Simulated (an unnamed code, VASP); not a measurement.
# GaAsH2 (GaAs wire along [110], 10 atoms a period, H-terminated): VASP beside the unnamed code, part 2 of 2

One calculation is typed for both programs; each brings its own data sets. How far apart do they land? The cell is taken from a series of runs on this material, whose earlier steps may have relaxed, scaled, displaced or heated it; both programs get it as it stands.

VASP 6.6.1 and the unnamed code.

So far: Set-up; the unnamed code: single point, PBE; VASP: single point, PBE.

### 3. VASP: single point, PBE (continued)

Level of this step: PBE; plane waves and PAW (H, Ga_d, As) (VASP).

Numbers of over 12 decimals in the logs are rounded to 6 here.

Parts of OUTCAR (step 3):

```text
ion  position               nearest neighbor table
   1  0.296  0.348  0.000-  11 1.56
   2  0.683  0.233  0.000-  16 1.53
   3  0.224  0.571  0.268-  19 1.52
   4  0.788  0.440  0.323-  12 1.54
   5  0.491  0.214  0.500-  13 1.57
   6  0.508  0.768  0.500-  17 1.52
   7  0.788  0.440  0.677-  12 1.54
   8  0.224  0.571  0.732-  19 1.52
   9  0.303  0.790  0.000-  15 1.56
  10  0.673  0.642  0.000-  20 1.53
  11  0.365  0.421  0.000-   1 1.56  18 2.50  18 2.50  19 2.56
  12  0.741  0.435  0.000-   4 1.54   7 1.54  16 2.51  20 2.56
  13  0.546  0.299  0.500-   5 1.57  16 2.51  16 2.51  18 2.52
  14  0.543  0.560  0.500-  18 2.47  20 2.50  20 2.50  17 2.51
  15  0.363  0.709  0.000-   9 1.56  19 2.51  17 2.51  17 2.51
  16  0.632  0.317  0.000-   2 1.53  12 2.51  13 2.51  13 2.51
  17  0.449  0.690  0.500-   6 1.52  14 2.51  15 2.51  15 2.51
  18  0.452  0.430  0.500-  14 2.47  11 2.50  11 2.50  13 2.52
  19  0.288  0.566  0.000-   3 1.52   8 1.52  15 2.51  11 2.56
  20  0.630  0.554  0.000-  10 1.53  14 2.50  14 2.50  12 2.56

  LATTYP: Found a simple orthorhombic cell.
 ALAT       =     4.1837731436
 B/A-ratio  =     3.6997703912
 C/A-ratio  =     3.7753002990

 Subroutine GETGRP returns: Found  2 space group operations
 (whereof  2 operations were pure point group operations)

The static configuration has the point symmetry C_1h.

 Found     11 irreducible k-points:

   k-points           NKPTS =     11   k-points in BZ     NKDIM =     11   number of bands    NBANDS=     70

   dimension x,y,z NGX =   108 NGY =  108 NGZ =   28
   dimension x,y,z NGXF=   216 NGYF=  216 NGZF=   56

   ENCUT  =  400.0 eV  29.40 Ry    5.42 a.u.  25.76 25.24  6.82*2*pi/ulx,y,z

   NELECT =     100.0000    total number of electrons

 k-points in reciprocal lattice and weights: Automatic mesh
   0.00000000  0.00000000  0.00000000       0.050
   0.00000000  0.00000000  0.05000000       0.100
   0.00000000  0.00000000  0.10000000       0.100
   0.00000000  0.00000000  0.15000000       0.100
   0.00000000  0.00000000  0.20000000       0.100
   0.00000000  0.00000000  0.25000000       0.100
   0.00000000  0.00000000  0.30000000       0.100
   0.00000000  0.00000000  0.35000000       0.100
   0.00000000  0.00000000  0.40000000       0.100
   0.00000000  0.00000000  0.45000000       0.100
   0.00000000  0.00000000  0.50000000       0.050

 average (electrostatic) potential at core
       1 -38.5172       2 -39.7839       3 -40.7012       4 -37.9577       5 -38.1063
       6 -40.4686       7 -37.9577       8 -40.7012       9 -38.7988      10 -40.0892
      11 -72.7966      12 -71.7355      13 -72.3801      14 -72.9719      15 -73.0556
      16 -56.6182      17 -57.3342      18 -56.7771      19 -57.6057      20 -56.9649

 E-fermi :  -1.8824

 k-point     1 :       0.0000    0.0000    0.0000
  band No.  band energies     occupation
    ...
     46      -3.9427      2.00000
     47      -3.8909      2.00000
     48      -3.7864      2.00000
     49      -3.5992      2.00000
     50      -2.4301      1.99997
     51      -1.3397      0.00004
     52      -1.0994      0.00000
     53      -1.0301      0.00000
     54      -0.7854      0.00000
     55      -0.1266      0.00000
    ...

 k-point     2 :       0.0000    0.0000    0.0500
  band No.  band energies     occupation
    ...
     46      -3.9707      2.00000
     47      -3.8937      2.00000
     48      -3.8643      2.00000
     49      -3.6979      2.00000
     50      -2.5442      2.00000
     51      -1.1793      0.00000
     52      -0.9473      0.00000
     53      -0.8858      0.00000
     54      -0.6433      0.00000
     55      -0.0621      0.00000
    ...

 k-point     3 :       0.0000    0.0000    0.1000
  band No.  band energies     occupation
    ...
     46      -4.1391      2.00000
     47      -3.9723      2.00000
     48      -3.9290      2.00000
     49      -3.8943      2.00000
     50      -2.7890      2.00000
     51      -0.7963      0.00000
     52      -0.5804      0.00000
     53      -0.5114      0.00000
     54      -0.3066      0.00000
     55       0.1116      0.00000
    ...

  Total       -0.5200893     -0.4916408     -0.3971586      0.0045194      0.0000000      0.0000000
  in kB       -0.8146252     -0.7700658     -0.6220766      0.0070788      0.0000000      0.0000000
  external PRESSURE =      -0.7355892 kB  Pullay stress =       0.0000000 kB

  energy-cutoff  :      400.00
  volume of cell :     1022.89
      direct lattice vectors                 reciprocal lattice vectors
    15.795000000  0.000000000  0.000000000     0.063311174  0.000000000  0.000000000
     0.000000000 15.479000000  0.000000000     0.000000000  0.064603657  0.000000000
     0.000000000  0.000000000  4.183773144     0.000000000  0.000000000  0.239018696

 POSITION                                       TOTAL-FORCE (eV/Angst)
 -----------------------------------------------------------------------------------
      4.67998      5.38881      0.00000         0.010506      0.015346      0.000000
     10.79427      3.60949      0.00000         0.051962     -0.066521      0.000000
      3.53081      8.83125      1.12251        -0.067041      0.001203      0.069023
     12.45190      6.81092      1.34993        -0.010434     -0.002178     -0.017680
      7.75229      3.31432      2.09189         0.013956      0.022078      0.000000
      8.02362     11.89538      2.09189         0.052138      0.065255      0.000000
     12.45190      6.81092      2.83384        -0.010434     -0.002178      0.017680
      3.53081      8.83125      3.06126        -0.067041      0.001203     -0.069023
      4.79107     12.22461      0.00000         0.010946     -0.015659      0.000000
     10.63706      9.94322      0.00000         0.033125      0.065182      0.000000
      5.76421      6.51620      0.00000        -0.023185     -0.024297      0.000000
     11.71058      6.72910      0.00000         0.024957      0.018087      0.000000
      8.61956      4.62224      2.09189        -0.018857     -0.052125      0.000000
      8.57172      8.66076      2.09189        -0.003057      0.003159      0.000000
      5.73678     10.98126      0.00000        -0.019668      0.038301      0.000000
      9.98454      4.90328      0.00000        -0.045878      0.068288      0.000000
      7.09490     10.68731      2.09189        -0.043860     -0.065019      0.000000
      7.13211      6.65414      2.09189         0.016618     -0.001488      0.000000
      4.55352      8.76820      0.00000         0.120581     -0.002031      0.000000
      9.94388      8.58212      0.00000        -0.025331     -0.066609      0.000000
 -----------------------------------------------------------------------------------
    total drift:                               -0.000967      0.001288     -0.000004

  FREE ENERGIE OF THE ION-ELECTRON SYSTEM (eV)
  ---------------------------------------------------
  free  energy   TOTEN  =       -71.3492841480 eV

  energy  without entropy=      -71.3492815645  energy(sigma->0) =      -71.34928286

 total charge
# of ion       s       p       d       tot
------------------------------------------
    1        0.530   0.009   0.000   0.540
    2        0.533   0.017   0.000   0.550
    3        0.539   0.017   0.000   0.556
    4        0.544   0.014   0.000   0.558
    5        0.532   0.009   0.000   0.541
    6        0.532   0.017   0.000   0.549
    7        0.544   0.014   0.000   0.558
    8        0.539   0.017   0.000   0.556
    9        0.530   0.009   0.000   0.540
   10        0.534   0.016   0.000   0.550
   11        0.881   0.799   9.985  11.665
   12        0.921   0.903   9.989  11.813
   13        0.875   0.813   9.986  11.673
   14        0.876   0.758   9.983  11.617
   15        0.876   0.822   9.985  11.683
   16        1.199   1.598   0.040   2.837
   17        1.200   1.598   0.041   2.838
   18        1.202   1.574   0.026   2.802
   19        1.200   1.631   0.056   2.887
   20        1.206   1.582   0.040   2.829
--------------------------------------------------
tot         15.791  12.218  50.131  78.140

[... 3 further parts left out ...]
```

### 4. Side by side

Known differences besides the potentials themselves: the data sets hold 150 valence electrons in the unnamed code (on its default PAW (the set named soft_2) files) and 100 in VASP; the cutoff is 420 eV in the unnamed code and 400 eV in VASP. Total energies have different zeros and are not compared.

Both answers:

```tsv
quantity	unnamed code	VASP	difference
gap on the k mesh (eV)	1.099	1.090	+0.009
```

A gap on the mesh is an upper bound, since the band edges may lie between its points.

### 5. What came out

| Item | Value |
| --- | --- |
| difference in gap on the k mesh (single point, PBE) | 0.0088 eV |

The difference in gap on the k mesh is 0.0088 eV (single point, PBE), within the 0.08 eV picked in this series as the mark of a large difference. The data sets hold unlike numbers of valence electrons (150 in the unnamed code and 100 in VASP), so part of the differences may come from the potentials. VASP runs on this material, other cells and data sets included, that failed, so that no pair exists: relaxation of the atoms, PBE (timeout). Such differences can come from data sets, numerical settings and the points named under the comparisons, not from the functional's error against experiment.

Wall times of the underlying runs (PBE, GaAsH2, 20 atoms, k-mesh 1×1×20), on shared hosts:

| program | run | cutoff | hardware | wall time |
| --- | --- | --- | --- | --- |
| VASP | SCF | 400 eV | 4 MPI ranks of Intel Xeon Platinum 8259CL at 2.50GHz (Skylake/Cascade Lake) | not given |
| unnamed code | SCF, bands and DOS | 420 eV | 4 threads of Arm Neoverse V1 | 3.6 min |

[Lines on the potential files, build, host, timing and source positions are cut from VASP's logs without a mark.]

[Logs are printed without paths, hosts, clocks, repeated set-up lines and the standing remarks that a program may print on its own settings, such as how far it seeks lower states.]

[Hosts, paths, dates, database ids (printed as entryN), source tags and the programs' standing remarks are cut or masked in the printed files.]

[VASP runs that did not converge can be left out without a line of their own.]
